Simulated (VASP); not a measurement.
# Gd2SeO2 (P-3m1) in VASP: single point with PBEsol

Aim: the single point of Gd2SeO2 with PBEsol.

All numbers are computed with VASP 6.6.1; they aren't measurements. Logs are shortened: lines on timing, memory, paths and dates and some standing lists are left out, and cuts for length are marked.

### 1 The cell of the first run

The structure is trigonal, space group P-3m1 (No. 164). The conventional cell has a = 3.852 Å, b = 3.852 Å, c = 6.814 Å, α = 90.00°, β = 90.00°, γ = 120.00°. Within 3.0 Å of Gd (site symmetry 3m) lie 4 O at 2.29 to 2.30 Å and 3 Se at 2.97 Å. Within 3.0 Å of O (site symmetry 3m) lie 4 Gd at 2.29 to 2.30 Å and 3 O at 2.81 Å. Within 3.9 Å of Se (site symmetry -3m) lie 6 Gd at 2.97 Å and 6 O at 3.38 Å and 6 Se at 3.85 Å.

### 2 Single point, PBEsol, collinear spin, ferromagnetic start

The input, INCAR:

```
SYSTEM = Gd2SeO2
ALGO     = Normal         ! electronic algorithm
EDIFF    = 1E-7           ! SCF threshold, eV
ENCUT    = 520            ! plane-wave cutoff, eV
GGA      = PS             ! functional
ISIF     = 2              ! what is computed and relaxed
ISMEAR   = 0              ! smearing method
ISPIN    = 2              ! spin polarisation
LASPH    = .TRUE.         ! aspherical terms in the spheres
LCHARG   = .FALSE.        ! write CHGCAR
LMAXMIX  = 6              ! l up to which the mixer works
LORBIT   = 11             ! projections on sites
LREAL    = .FALSE.        ! projectors in reciprocal space
LWAVE    = .FALSE.        ! write WAVECAR
MAGMOM   = 7 7 0 0 0      ! initial moments
NBANDS   = 39             ! bands
NELM     = 150            ! most SCF steps
PREC     = Accurate       ! precision mode
SIGMA    = 0.05           ! smearing width, eV
```

The input, KPOINTS:

```
k-points
0
G
  8 8 4
  0 0 0
```

The input, POSCAR:

```
Gd2SeO2
1.0
    3.8516432615      0.0000000000      0.0000000000
   -1.9258216308      3.3356209108      0.0000000000
    0.0000000000      0.0000000000      6.8140489185
Gd O Se
2 2 1
Direct
    0.3333333333      0.6666666667      0.2893687702
    0.6666666667      0.3333333333      0.7106312298
    0.3333333333      0.6666666667      0.6256722621
    0.6666666667      0.3333333333      0.3743277379
    0.0000000000      0.0000000000      0.0000000000
```

Potentials or basis: VASP PAW PBE potentials, release 64 (Gd, O, Se).

The run is started by

```
> cat potpaw_PBE.64/Gd/POTCAR potpaw_PBE.64/O/POTCAR potpaw_PBE.64/Se/POTCAR > POTCAR
> mpirun -np 1 vasp_std > vasp.out
```

OUTCAR:

```text
SYSTEM = Gd2SeO2
   EDIFF = 1E-7
   ENCUT = 520
   GGA = PS
   ISIF = 2
   ISMEAR = 0
   ISPIN = 2
   LASPH = .TRUE.
   LORBIT = 11
   LREAL = .FALSE.
   NELM = 150
   PREC = Accurate

 ion  position               nearest neighbor table
   1  0.333  0.667  0.289-   3 2.29   4 2.30   4 2.30   4 2.30   5 2.97   5 2.97   5 2.97
   2  0.667  0.333  0.711-   4 2.29   3 2.30   3 2.30   3 2.30   5 2.97   5 2.97   5 2.97
   3  0.333  0.667  0.626-   1 2.29   2 2.30   2 2.30   2 2.30
   4  0.667  0.333  0.374-   2 2.29   1 2.30   1 2.30   1 2.30
   5  0.000  0.000  0.000-   1 2.97   2 2.97   2 2.97   1 2.97   2 2.97   1 2.97

  LATTYP: Found a hexagonal cell.
 ALAT       =     3.8516432615
 C/A-ratio  =     1.7691277348

  Lattice vectors:

 A1 = (   3.8516432615,   0.0000000000,   0.0000000000)
 A2 = (  -1.9258216308,   3.3356209108,   0.0000000000)
 A3 = (   0.0000000000,   0.0000000000,   6.8140489185)

Analysis of symmetry for initial positions (statically):
=====================================================================
 Subroutine PRICEL returns:
 Original cell was already a primitive cell.

 Routine SETGRP: Setting up the symmetry group for a
 hexagonal supercell.

 Subroutine GETGRP returns: Found 12 space group operations
 (whereof 12 operations were pure point group operations)
 out of a pool of 24 trial point group operations.

The static configuration has the point symmetry D_3d.

Analysis of symmetry for dynamics (positions and initial velocities):
=====================================================================
 Subroutine PRICEL returns:
 Original cell was already a primitive cell.

 Routine SETGRP: Setting up the symmetry group for a
 hexagonal supercell.

 Subroutine GETGRP returns: Found 12 space group operations
 (whereof 12 operations were pure point group operations)
 out of a pool of 24 trial point group operations.

The dynamic configuration has the point symmetry D_3d.

Analysis of structural, dynamic, and magnetic symmetry:
=====================================================================
 Subroutine PRICEL returns:
 Original cell was already a primitive cell.

 Routine SETGRP: Setting up the symmetry group for a
 hexagonal supercell.

 Subroutine GETGRP returns: Found 12 space group operations
[... 137 lines left out ...]
   IVDW    =     0    specifies the selected vdW correction
   LEPSILON=     F    determine dielectric tensor
   LRPA    =     F    only Hartree local field effects (RPA)
 spin polarized calculation
 Gauss-broadening in eV      SIGMA  =   0.05
  energy-cutoff  :      520.00
  volume of cell :       87.54
 maximum number of plane-waves:      2380
 NGX is ok and might be reduce to    30
   NGX = 15   NGY = 15   NGZ = 25

 number of electron      53.9999981 magnetization      14.0000957

 Free energy of the ion-electron system (eV)
  ---------------------------------------------------
  ext. energy  EPLUGINS =         0.00000000
  ---------------------------------------------------
  free energy    TOTEN  =       -54.00775418 eV

  energy without entropy =      -54.00775418  energy(sigma->0) =      -54.00775418

 E-fermi :   3.7156     XC(G=0): -10.9720

 val. band max:        3.4147743032   @ k =   0.0000   0.0000   0.5000
 cond. band min:       4.7029592347   @ k =   0.0000   0.0000   0.0000
 fundamental gap:      1.2881849315
 Fermi energy:         3.7155548029

 spin component 1

 k-point     1 :       0.0000    0.0000    0.0000
  band No.  band energies     occupation
      1     -40.4675      1.00000
      2     -40.4250      1.00000
      3     -18.6313      1.00000
      4     -17.8232      1.00000
      5     -17.8232      1.00000
      6     -17.7366      1.00000
[... 997 lines left out ...]
     38       8.2119      0.00000
     39       8.6435      0.00000

 [... further k-points ...]

 spin component 2

 k-point     1 :       0.0000    0.0000    0.0000
  band No.  band energies     occupation
      1     -37.3983      1.00000
      2     -37.3397      1.00000
      3     -17.0188      1.00000
      4     -15.6657      1.00000
      5     -15.6657      1.00000
      6     -15.5834      1.00000
[... 997 lines left out ...]
     38       8.9450      0.00000
     39       9.4356      0.00000

 [... further k-points ...]

------------------------ aborting loop because EDIFF is reached ----------------------------------------

  FORCE on cell =-STRESS in cart. coord.  units (eV):
  Direction    XX          YY          ZZ          XY          YZ          ZX
  --------------------------------------------------------------------------------------
  -------------------------------------------------------------------------------------
  Total        0.1171376      0.1171376      0.1303069     -0.0000000      0.0000000      0.0000000
  in kB        2.1437739      2.1437739      2.3847894     -0.0000000      0.0000000      0.0000000
  external PRESSURE =       2.2241124 kB  Pullay stress =       0.0000000 kB

 VOLUME and BASIS-vectors are now :
 -----------------------------------------------------------------------------
  energy-cutoff  :      520.00
  volume of cell :       87.54
      direct lattice vectors                 reciprocal lattice vectors
     3.851643262  0.000000000  0.000000000     0.259629444  0.149897130  0.000000000
    -1.925821631  3.335620911  0.000000000     0.000000000  0.299794259  0.000000000
     0.000000000  0.000000000  6.814048919     0.000000000  0.000000000  0.146755624

 POSITION                                       TOTAL-FORCE (eV/Angst)
 -----------------------------------------------------------------------------------
     -0.00000      2.22375      1.97177         0.000000     -0.000000     -0.036117
      1.92582      1.11187      4.84228        -0.000000      0.000000      0.036117
     -0.00000      2.22375      4.26336         0.000000     -0.000000      0.012721
      1.92582      1.11187      2.55069        -0.000000      0.000000     -0.012721
      0.00000      0.00000      0.00000        -0.000000      0.000000      0.000000
 -----------------------------------------------------------------------------------
    total drift:                               -0.000000      0.000000      0.000000

  FREE ENERGIE OF THE ION-ELECTRON SYSTEM (eV)
  ---------------------------------------------------
  free  energy   TOTEN  =       -54.0077541758 eV

  energy  without entropy=      -54.0077541758  energy(sigma->0) =      -54.00775418

 total charge

# of ion       s       p       d       f       tot
--------------------------------------------------
    1        2.026   5.634   0.492   7.034  15.187
    2        2.026   5.634   0.492   7.034  15.187
    3        1.558   3.457   0.000   0.000   5.015
    4        1.558   3.457   0.000   0.000   5.015
    5        1.434   2.507   0.013   0.000   3.953
--------------------------------------------------
tot          8.602  20.689   0.997  14.069  44.357

 magnetization (x)

# of ion       s       p       d       f       tot
--------------------------------------------------
    1       -0.004  -0.075   0.045   6.809   6.776
    2       -0.004  -0.075   0.045   6.809   6.776
    3       -0.002   0.002   0.000   0.000   0.000
    4       -0.002   0.002   0.000   0.000   0.000
    5       -0.001   0.004   0.002   0.000   0.004
--------------------------------------------------
tot         -0.013  -0.142   0.093  13.618  13.555
```

OSZICAR:

```text
N       E                     dE             d eps       ncg     rms          rms(c)
DAV:   1     0.462152268123E+03    0.46215E+03   -0.19422E+04  8221   0.691E+03
DAV:   2     0.674642740313E+02   -0.39469E+03   -0.34016E+03  8993   0.699E+02
DAV:   3    -0.398506323853E+02   -0.10731E+03   -0.10265E+03  9217   0.275E+02
DAV:   4    -0.523038681478E+02   -0.12453E+02   -0.12381E+02 10284   0.766E+01
[... 35 lines left out ...]
DAV:  40    -0.540077665522E+02    0.10518E-04   -0.28498E-04  9728   0.113E-01    0.509E-01
DAV:  41    -0.540077578868E+02    0.86654E-05   -0.27743E-05 10608   0.500E-02    0.305E-01
DAV:  42    -0.540077537004E+02    0.41864E-05   -0.24698E-05  9912   0.469E-02    0.132E-01
DAV:  43    -0.540077541374E+02   -0.43702E-06   -0.13559E-05  9920   0.227E-02    0.105E-01
DAV:  44    -0.540077541758E+02   -0.38336E-07   -0.51676E-07  6776   0.522E-03
   1 F= -.54007754E+02 E0= -.54007754E+02  d E =-.211882E-19  mag=    14.0000
```

Wall time 15 min (1 thread of AMD EPYC 7R43 (Zen 3), shared host); peak memory 0.37 GiB.

What came out:

* Free energy: -54.0078 eV
* Pressure: 0.2 GPa
* Largest force: 0.036 eV/Å
* Band gap on the k mesh: 1.29 eV (least direct gap 1.42 eV)
* Net moment: 14.00 μB per cell
* Site moments: Gd +6.78; O +0.00; Se +0.00 μB
* Valence electrons inside the program's atomic spheres: Gd 15.19; O 5.01; Se 3.95

Forces on the atoms (eV/Å):
```
Gd   0.000  0.000 -0.036
Gd   0.000  0.000  0.036
O    0.000  0.000  0.013
O    0.000  0.000 -0.013
Se   0.000  0.000  0.000
```

Caveat: the PAW data sets were made with another functional, which shifts forces and pressure a little; spin-orbit coupling is left out, which moves the levels of the heavy elements; semilocal functionals describe open f shells poorly, which spoils levels, moments and volumes. A k mesh can miss the band edges.
